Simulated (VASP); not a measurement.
Four VASP jobs (plane waves, PAW):

A. MoS₂ (2H layered), 6 atoms, AM05, static run, 520 eV, 9×9×2 Γ-centred mesh
B. TePb (relaxed from the alpha-GeTe structure, space group R3m), 2 atoms, r2SCAN+SOC, static run, 400 eV, 6×6×6 Γ-centred mesh
C. NaH (rock salt), 2 atoms, LDA, static run, 520 eV, 10×10×10 Γ-centred mesh
D. SrF2 (fluorite), 3 atoms, LDA, static run, 520 eV, 7×7×7 Γ-centred mesh

Times come from single runs on busy shared machines, so they are rough: good to a factor of about 2.

### Question
Order them by core time, cheapest first.

### Answer
C (3 core-seconds), D (10 core-seconds), A (70 core-seconds), B (10 core-minutes)
